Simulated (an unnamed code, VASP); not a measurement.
# AlPt (Pt-Al-Al-Pt stack, (100) layers) in two plane-wave programs

Wanted: the spread between two codes on one cell, functional and k mesh. The cell is taken from a series of runs on this material, whose earlier steps may have relaxed, scaled, displaced or heated it; both programs get it as it stands.

Main program and level: unnamed code; plane waves, with VASP 6.6.1 beside it; PBEsol.

## Step 1: Starting point

The cell holds 4 atoms: 2 Pt and 2 Al. Cell: a = 2.808 Å, b = 2.808 Å, c = 35.950 Å, α = 90.0°, β = 90.0°, γ = 90.0°. It derives from AlPt. Vacuum lies along c.

## Step 2: VASP: zone-centre phonons, PBEsol

Second derivatives magnify differences that forces hide, and they need a tight electronic threshold.

Lines of VASP's logs that name or quote its potential files are left out.

INCAR

```
SYSTEM = AlPt
PREC = Accurate
ENCUT = 500
EDIFF = 1E-08
NELM = 120
ISMEAR = 1
SIGMA = 0.2
LREAL = .FALSE.
ALGO = Normal
GGA = PS
NBANDS = 19
LASPH = .TRUE.
LORBIT = 11
LWAVE = .FALSE.
LCHARG = .FALSE.
ISIF = 2
IBRION = 8
GGA_COMPAT = .FALSE.
NELMDL = -8
KPAR = 2
```

POSCAR

```
AlPt
1.0
    2.8075795914      0.0000000000      0.0000000000
    0.0000000000      2.8075795914      0.0000000000
    0.0000000000      0.0000000000     35.9499996950
Pt Al
2 2
Direct
    0.0000000000      0.0000000000      0.1638700482
    0.5000000000      0.5000000000      0.3110951853
    0.5000000000      0.5000000000      0.2065590802
    0.0000000000      0.0000000000      0.2684061533
```

KPOINTS

```
Automatic mesh
0
Gamma
6 6 1
0 0 0
```

Potentials, in the order of the species: Pt and Al (PBE family, release 64).

Started as:

```
$ mpirun -np 2 vasp_std
```

Numbers of over 12 decimals in the logs are rounded to 6 here.

What it wrote:

```text
[banner, memory and clock lines left out]
running    2 mpi-ranks, on    1 nodes
 distrk:  each k-point on    1 cores,    2 groups
 distr:  one band on    1 cores,    1 groups

 POSCAR found type information on POSCAR PtAl
 POSCAR found :  2 types and       4 ions
|                                                                             |
|               ----> ADVICE to this user running VASP <----                  |
|                                                                             |
|     You enforced a specific xc type in the INCAR file but a different       |
|     [... a line on the potential file left out ...]
|     I HOPE YOU KNOW WHAT YOU ARE DOING!                                     |
|                                                                             |

 LDA part: xc-table for (Slater+PW92), standard interpolation
 POSCAR, INCAR and KPOINTS ok, starting setup
 FFT: planning ... GRIDC
 FFT: planning ... GRID_SOFT
 FFT: planning ... GRID
 WAVECAR not read
 entering main loop
       N       E                     dE             d eps       ncg     rms          rms(c)
DAV:   1     0.176445469187E+03    0.17645E+03   -0.87496E+03   380   0.978E+02
DAV:   2    -0.114340405071E+02   -0.18788E+03   -0.17813E+03   569   0.190E+02
DAV:   3    -0.250166777747E+02   -0.13583E+02   -0.13261E+02   443   0.560E+01
DAV:   4    -0.253060391858E+02   -0.28936E+00   -0.28887E+00   506   0.924E+00
DAV:   5    -0.253153602727E+02   -0.93211E-02   -0.93200E-02   545   0.154E+00
DAV:   6    -0.253156202090E+02   -0.25994E-03   -0.25993E-03   591   0.222E-01
DAV:   7    -0.253156271386E+02   -0.69296E-05   -0.69297E-05   534   0.225E-02
DAV:   8    -0.253156276584E+02   -0.51977E-06   -0.51980E-06   610   0.445E-03    0.140E+01
DAV:   9    -0.238407917884E+02    0.14748E+01   -0.16701E+01   407   0.250E+01    0.612E+00
DAV:  10    -0.233751150466E+02    0.46568E+00   -0.58552E+00   389   0.134E+01    0.322E+00
DAV:  11    -0.231757584970E+02    0.19936E+00   -0.69987E-01   404   0.526E+00    0.740E-01
DAV:  12    -0.231727164048E+02    0.30421E-02   -0.36778E-02   445   0.105E+00    0.401E-01
DAV:  13    -0.231719691867E+02    0.74722E-03   -0.22053E-03   513   0.230E-01    0.331E-01
DAV:  14    -0.231717111941E+02    0.25799E-03   -0.16143E-03   437   0.215E-01    0.145E-01
[...]
DAV:  22    -0.231719454249E+02   -0.64444E-05   -0.13025E-07   383   0.104E-03    0.246E-03
DAV:  23    -0.231719523076E+02   -0.68827E-05   -0.17687E-07   398   0.175E-03    0.617E-04
DAV:  24    -0.231719538116E+02   -0.15040E-05   -0.19987E-08   311   0.630E-04    0.767E-04
DAV:  25    -0.231719544182E+02   -0.60653E-06   -0.62743E-09   294   0.342E-04    0.584E-04
DAV:  26    -0.231719548035E+02   -0.38538E-06   -0.44030E-09   277   0.252E-04    0.145E-04
DAV:  27    -0.231719548716E+02   -0.68044E-07   -0.54120E-10   284   0.108E-04    0.797E-05
DAV:  28    -0.231719549228E+02   -0.51195E-07   -0.66022E-10   274   0.962E-05    0.709E-06
DAV:  29    -0.231719549308E+02   -0.80602E-08   -0.42562E-11   261   0.436E-05
   1 F= -.23171955E+02 E0= -.23172048E+02  d E =0.278389E-03
 Linear response reoptimize wavefunctions to high precision
DAV:   1    -0.231719549342E+02   -0.33915E-08    0.48600E-12   267   0.298E-05
DAV:   2    -0.231719549343E+02   -0.92768E-10    0.34906E-11   237   0.191E-05
 Linear response DOF=           4
 Linear response progress:
  Degree of freedom:   1/  4
       N       E                     dE             d eps       ncg     rms          rms(c)
RMM:   1    -0.237073042478E+00   -0.23707E+00   -0.22626E-01  1018   0.305E+00
RMM:   2    -0.237545917864E+00   -0.47288E-03   -0.34983E-03   929   0.389E-01    0.128E-01
RMM:   3    -0.237219541419E+00    0.32638E-03   -0.21725E-04   933   0.960E-02    0.743E-02
RMM:   4    -0.237158267777E+00    0.61274E-04   -0.42852E-04   978   0.108E-01    0.145E-02
RMM:   5    -0.237132191706E+00    0.26076E-04   -0.12427E-05   962   0.236E-02    0.841E-03
RMM:   6    -0.237100538557E+00    0.31653E-04   -0.66560E-06  1012   0.130E-02    0.101E-02
RMM:   7    -0.237084494304E+00    0.16044E-04   -0.16191E-06  1006   0.708E-03    0.114E-03
RMM:   8    -0.237070413703E+00    0.14081E-04   -0.36914E-08  1030   0.128E-03    0.373E-04
RMM:   9    -0.237066390705E+00    0.40230E-05   -0.67994E-09  1016   0.615E-04    0.919E-05
RMM:  10    -0.237066071994E+00    0.31871E-06    0.25243E-08  1042   0.182E-04    0.665E-05
RMM:  11    -0.237066446905E+00   -0.37491E-06    0.66537E-08  1035   0.709E-05    0.244E-05
RMM:  12    -0.237066604591E+00   -0.15769E-06    0.10824E-07  1041   0.311E-05    0.402E-06
RMM:  13    -0.237066596440E+00    0.81510E-08    0.33224E-08  1024   0.953E-06    0.159E-06
 first order change of Fermi-energy  -0.45586E-03
 force on displaced ion       1 direction 1 :  -4.011   0.000  -0.000
 Linear response progress:
  Degree of freedom:   2/  4
       N       E                     dE             d eps       ncg     rms          rms(c)
RMM:   1    -0.319119190984E+00   -0.31912E+00   -0.24756E-01   662   0.322E+00
RMM:   2    -0.317525402109E+00    0.15938E-02   -0.53393E-03   589   0.468E-01    0.188E-01
RMM:   3    -0.317467051269E+00    0.58351E-04   -0.15179E-03   615   0.211E-01    0.160E-01
RMM:   4    -0.317512397669E+00   -0.45346E-04   -0.62054E-04   645   0.133E-01    0.998E-02
RMM:   5    -0.317523112608E+00   -0.10715E-04   -0.46054E-04   622   0.112E-01    0.563E-02
RMM:   6    -0.317551148954E+00   -0.28036E-04   -0.94593E-05   618   0.491E-02    0.142E-02
RMM:   7    -0.317499014751E+00    0.52134E-04   -0.65062E-06   637   0.130E-02    0.623E-03
RMM:   8    -0.317428098295E+00    0.70916E-04   -0.16214E-06   624   0.573E-03    0.106E-03
RMM:   9    -0.317416758526E+00    0.11340E-04    0.14381E-08   653   0.136E-03    0.433E-04
RMM:  10    -0.317412328198E+00    0.44303E-05    0.17202E-07   636   0.514E-04    0.173E-04
RMM:  11    -0.317410698885E+00    0.16293E-05    0.43014E-07   650   0.206E-04    0.704E-05
RMM:  12    -0.317410096005E+00    0.60288E-06    0.57529E-07   668   0.122E-04    0.396E-05
RMM:  13    -0.317409949605E+00    0.14640E-06    0.72921E-07   669   0.835E-05    0.260E-05
RMM:  14    -0.317409571733E+00    0.37787E-06    0.55643E-07   682   0.835E-05    0.135E-05
RMM:  15    -0.317409598315E+00   -0.26582E-07    0.48878E-07   671   0.282E-05    0.768E-06
RMM:  16    -0.317409580134E+00    0.18181E-07    0.98546E-08   686   0.366E-05    0.427E-06
RMM:  17    -0.317409640246E+00   -0.60112E-07    0.14990E-07   621   0.182E-05    0.256E-06
RMM:  18    -0.317409644519E+00   -0.42726E-08    0.30287E-08   599   0.140E-05    0.108E-06
 first order change of Fermi-energy   0.17148E+00
 force on displaced ion       1 direction 3 :   0.000  -0.000  -8.351
 Linear response progress:
  Degree of freedom:   3/  4
       N       E                     dE             d eps       ncg     rms          rms(c)
RMM:   1    -0.503508627423E-02   -0.50351E-02   -0.29090E-03  1307   0.451E-01
RMM:   2    -0.463971284650E-02    0.39537E-03   -0.15052E-04   947   0.743E-02    0.540E-02
RMM:   3    -0.461707261525E-02    0.22640E-04   -0.75429E-05   956   0.429E-02    0.286E-02
RMM:   4    -0.465382248135E-02   -0.36750E-04   -0.54504E-05   986   0.347E-02    0.572E-03
RMM:   5    -0.465373663898E-02    0.85842E-07   -0.26382E-06  1007   0.941E-03    0.272E-03
RMM:   6    -0.465373483184E-02    0.18071E-08    0.79228E-08  1017   0.300E-03    0.116E-03
 first order change of Fermi-energy  -0.14908E-04
 force on displaced ion       3 direction 1 :  -4.460   0.000  -0.023
 Linear response progress:
  Degree of freedom:   4/  4
       N       E                     dE             d eps       ncg     rms          rms(c)
RMM:   1    -0.219190720831E-01   -0.21919E-01    0.26892E-02  1019   0.846E-01
RMM:   2    -0.191871973170E-01    0.27319E-02   -0.62969E-03   611   0.183E-01    0.134E-01
RMM:   3    -0.190007900004E-01    0.18641E-03   -0.28304E-03   614   0.905E-02    0.696E-02
RMM:   4    -0.188284035038E-01    0.17239E-03   -0.11841E-03   623   0.850E-02    0.307E-02
RMM:   5    -0.187972998005E-01    0.31104E-04   -0.29015E-04   614   0.323E-02    0.122E-02
RMM:   6    -0.188008550652E-01   -0.35553E-05   -0.57056E-05   637   0.116E-02    0.771E-03
RMM:   7    -0.187719759686E-01    0.28879E-04   -0.10972E-05   638   0.582E-03    0.198E-03
RMM:   8    -0.187702535991E-01    0.17224E-05   -0.18216E-07   633   0.232E-03    0.487E-04
RMM:   9    -0.187708132601E-01   -0.55966E-06    0.27005E-07   644   0.549E-04    0.236E-04
RMM:  10    -0.187705253426E-01    0.28792E-06   -0.86898E-09   655   0.238E-04    0.827E-05
RMM:  11    -0.187706800211E-01   -0.15468E-06    0.20790E-07   659   0.970E-05    0.566E-05
RMM:  12    -0.187707777568E-01   -0.97736E-07    0.21030E-07   682   0.157E-04    0.371E-05
RMM:  13    -0.187708974569E-01   -0.11970E-06   -0.44288E-08   690   0.131E-04    0.194E-05
RMM:  14    -0.187709295261E-01   -0.32069E-07   -0.79179E-07   671   0.462E-05    0.103E-05
RMM:  15    -0.187708208136E-01    0.10871E-06   -0.68708E-08   682   0.399E-05    0.774E-06
RMM:  16    -0.187708295063E-01   -0.86927E-08   -0.19609E-07   680   0.260E-05    0.364E-06
RMM:  17    -0.187708182273E-01    0.11279E-07   -0.16380E-07   653   0.140E-05    0.303E-06
RMM:  18    -0.187708020117E-01    0.16216E-07   -0.88994E-09   591   0.109E-05    0.118E-06
RMM:  19    -0.187708028932E-01   -0.88146E-09   -0.34924E-08   548   0.722E-06    0.667E-07
 first order change of Fermi-energy   0.90676E-01
 force on displaced ion       3 direction 3 :  -0.000  -0.000  -9.720
 Linear response finished
```

Parts of OUTCAR (step 2):

```text
ion  position               nearest neighbor table
   1  0.000  0.000  0.164-   3 2.51   3 2.51   3 2.51   3 2.51
   2  0.500  0.500  0.311-   4 2.51   4 2.51   4 2.51   4 2.51
   3  0.500  0.500  0.207-   1 2.51   1 2.51   1 2.51   1 2.51   4 2.98   4 2.98   4 2.98   4 2.98

  LATTYP: Found a simple tetragonal cell.
 ALAT       =     2.8075795914
 C/A-ratio  =    12.8046235288

 Subroutine GETGRP returns: Found 16 space group operations
 (whereof  8 operations were pure point group operations)

The static configuration has the point symmetry C_4v.
 The point group associated with its full space group is D_4h.

 Found     10 irreducible k-points:

   k-points           NKPTS =     10   k-points in BZ     NKDIM =     10   number of bands    NBANDS=     19

   dimension x,y,z NGX =    20 NGY =   20 NGZ =  270
   dimension x,y,z NGXF=    40 NGYF=   40 NGZF=  540

   ENCUT  =  500.0 eV  36.75 Ry    6.06 a.u.   5.12  5.12 65.55*2*pi/ulx,y,z

   NELECT =      26.0000    total number of electrons

 k-points in reciprocal lattice and weights: Automatic mesh
   0.00000000  0.00000000  0.00000000       0.028
   0.16666667  0.00000000  0.00000000       0.111
   0.33333333  0.00000000  0.00000000       0.111
   0.50000000  0.00000000  0.00000000       0.056
   0.16666667  0.16666667  0.00000000       0.111
   0.33333333  0.16666667  0.00000000       0.222
   0.50000000  0.16666667  0.00000000       0.111
   0.33333333  0.33333333  0.00000000       0.111
   0.50000000  0.33333333  0.00000000       0.111
   0.50000000  0.50000000  0.00000000       0.028

 average (electrostatic) potential at core
       1 -75.8289       2 -75.8289       3 -82.1392       4 -82.1392

  Total       -0.8656614     -0.8656614      0.6475837      0.0000000      0.0000000     -0.0000000
  in kB       -4.8943564     -4.8943564      3.6613685      0.0000000      0.0000000     -0.0000000
  external PRESSURE =      -2.0424481 kB  Pullay stress =       0.0000000 kB

  energy-cutoff  :      500.00
  volume of cell :      283.38
      direct lattice vectors                 reciprocal lattice vectors
     2.807579591  0.000000000  0.000000000     0.356178683  0.000000000  0.000000000
     0.000000000  2.807579591  0.000000000     0.000000000  0.356178683  0.000000000
     0.000000000  0.000000000 35.949999695     0.000000000  0.000000000  0.027816412

 POSITION                                       TOTAL-FORCE (eV/Angst)
 -----------------------------------------------------------------------------------
      0.00000      0.00000      5.89113        -0.000000      0.000000     -0.255455
      1.40379      1.40379     11.18387        -0.000000      0.000000      0.255455
      1.40379      1.40379      7.42580        -0.000000      0.000000      0.306240
      0.00000      0.00000      9.64920         0.000000     -0.000000     -0.306240
 -----------------------------------------------------------------------------------
    total drift:                               -0.000000      0.000000      0.000034

 Eigenvectors and eigenvalues of the dynamical matrix
 ----------------------------------------------------

   1 f  =   10.477140 THz    65.829810 2PiTHz  349.479762 cm-1    43.329949 meV
             X         Y         Z           dx          dy          dz
      0.000000  0.000000  5.891128    -0.000000   -0.000000    0.171412
      1.403790  1.403790 11.183872     0.000000    0.000000   -0.171412
      1.403790  1.403790  7.425799     0.000000    0.000000   -0.686016
      0.000000  0.000000  9.649201    -0.000000   -0.000000    0.686016

   2 f  =    9.084114 THz    57.077173 2PiTHz  303.013432 cm-1    37.568861 meV
             X         Y         Z           dx          dy          dz
      0.000000  0.000000  5.891128    -0.000000   -0.000000    0.246381
      1.403790  1.403790 11.183872     0.000000    0.000000    0.246381
      1.403790  1.403790  7.425799     0.000000    0.000000   -0.662794
      0.000000  0.000000  9.649201    -0.000000   -0.000000   -0.662794

   3 f  =    6.972208 THz    43.807677 2PiTHz  232.567836 cm-1    28.834724 meV
             X         Y         Z           dx          dy          dz
      0.000000  0.000000  5.891128    -0.008449   -0.230615    0.000000
      1.403790  1.403790 11.183872     0.008449    0.230615    0.000000
      1.403790  1.403790  7.425799     0.024473    0.667942    0.000000
      0.000000  0.000000  9.649201    -0.024473   -0.667942    0.000000

   4 f  =    6.972208 THz    43.807677 2PiTHz  232.567836 cm-1    28.834724 meV
             X         Y         Z           dx          dy          dz
      0.000000  0.000000  5.891128    -0.230615    0.008449    0.000000
      1.403790  1.403790 11.183872     0.230615   -0.008449    0.000000
      1.403790  1.403790  7.425799     0.667942   -0.024473    0.000000
      0.000000  0.000000  9.649201    -0.667942    0.024473    0.000000

   5 f  =    6.525297 THz    40.999652 2PiTHz  217.660487 cm-1    26.986449 meV
             X         Y         Z           dx          dy          dz
      0.000000  0.000000  5.891128     0.115881    0.217701    0.000000
      1.403790  1.403790 11.183872     0.115881    0.217701   -0.000000
      1.403790  1.403790  7.425799    -0.311388   -0.584992    0.000000
      0.000000  0.000000  9.649201    -0.311388   -0.584992    0.000000

   6 f  =    6.525297 THz    40.999652 2PiTHz  217.660487 cm-1    26.986449 meV
             X         Y         Z           dx          dy          dz
      0.000000  0.000000  5.891128    -0.217701    0.115881   -0.000000
      1.403790  1.403790 11.183872    -0.217701    0.115881   -0.000000
      1.403790  1.403790  7.425799     0.584992   -0.311388   -0.000000
      0.000000  0.000000  9.649201     0.584992   -0.311388   -0.000000

   7 f  =    2.175843 THz    13.671228 2PiTHz   72.578326 cm-1     8.998562 meV
             X         Y         Z           dx          dy          dz
      0.000000  0.000000  5.891128     0.000000    0.000000   -0.686016
      1.403790  1.403790 11.183872     0.000000    0.000000    0.686016
      1.403790  1.403790  7.425799     0.000000    0.000000   -0.171412
      0.000000  0.000000  9.649201     0.000000    0.000000    0.171412

   8 f/i=    0.001325 THz     0.008324 2PiTHz    0.044189 cm-1     0.005479 meV
             X         Y         Z           dx          dy          dz
      0.000000  0.000000  5.891128     0.000000    0.000000   -0.662794
      1.403790  1.403790 11.183872     0.000000    0.000000   -0.662794
      1.403790  1.403790  7.425799     0.000000    0.000000   -0.246381
      0.000000  0.000000  9.649201     0.000000    0.000000   -0.246381

   9 f/i=    0.001410 THz     0.008858 2PiTHz    0.047027 cm-1     0.005831 meV
             X         Y         Z           dx          dy          dz
      0.000000  0.000000  5.891128    -0.652262    0.117184   -0.000000
      1.403790  1.403790 11.183872    -0.652262    0.117184   -0.000000
      1.403790  1.403790  7.425799    -0.242735    0.043609   -0.000000
      0.000000  0.000000  9.649201    -0.242735    0.043609   -0.000000

  10 f/i=    0.001410 THz     0.008858 2PiTHz    0.047027 cm-1     0.005831 meV
             X         Y         Z           dx          dy          dz
      0.000000  0.000000  5.891128     0.117184    0.652262    0.000000
      1.403790  1.403790 11.183872     0.117184    0.652262    0.000000
      1.403790  1.403790  7.425799     0.043609    0.242735    0.000000
      0.000000  0.000000  9.649201     0.043609    0.242735    0.000000

  11 f/i=    0.585634 THz     3.679648 2PiTHz   19.534653 cm-1     2.421987 meV
             X         Y         Z           dx          dy          dz
      0.000000  0.000000  5.891128    -0.658619   -0.113872    0.000000
      1.403790  1.403790 11.183872     0.658619    0.113872    0.000000
      1.403790  1.403790  7.425799    -0.227396   -0.039316    0.000000
      0.000000  0.000000  9.649201     0.227396    0.039316    0.000000

  12 f/i=    0.585634 THz     3.679648 2PiTHz   19.534653 cm-1     2.421987 meV
             X         Y         Z           dx          dy          dz
      0.000000  0.000000  5.891128     0.113872   -0.658619    0.000000
      1.403790  1.403790 11.183872    -0.113872    0.658619   -0.000000
      1.403790  1.403790  7.425799     0.039316   -0.227396    0.000000
      0.000000  0.000000  9.649201    -0.039316    0.227396   -0.000000

 ELASTIC MODULI CONTR FROM IONIC RELAXATION (kBar)
 Direction    XX          YY          ZZ          XY          YZ          ZX
 --------------------------------------------------------------------------------
 XX        -206.0355   -206.0355   -241.6143      0.0000      0.0000     -0.0000
 YY        -206.0355   -206.0355   -241.6143      0.0000      0.0000     -0.0000
 ZZ        -241.6143   -241.6143   -355.6505      0.0000      0.0000     -0.0000
 XY           0.0000      0.0000      0.0000      0.0000      0.0000      0.0000
 YZ           0.0000      0.0000      0.0000      0.0000    -57.2932     -0.0000
 ZX          -0.0000     -0.0000     -0.0000      0.0000     -0.0000    -74.7301
 --------------------------------------------------------------------------------
```

(Continued in part 2 of 2.)

[Lines on the potential files, build, host, timing and source positions are cut from VASP's logs without a mark.]

[Logs are printed without paths, hosts, clocks, repeated set-up lines and the standing remarks that a program may print on its own settings, such as how far it seeks lower states.]

[Hosts, paths, dates, database ids (printed as entryN), source tags and the programs' standing remarks are cut or masked in the printed files.]

[VASP runs that did not converge can be left out without a line of their own.]
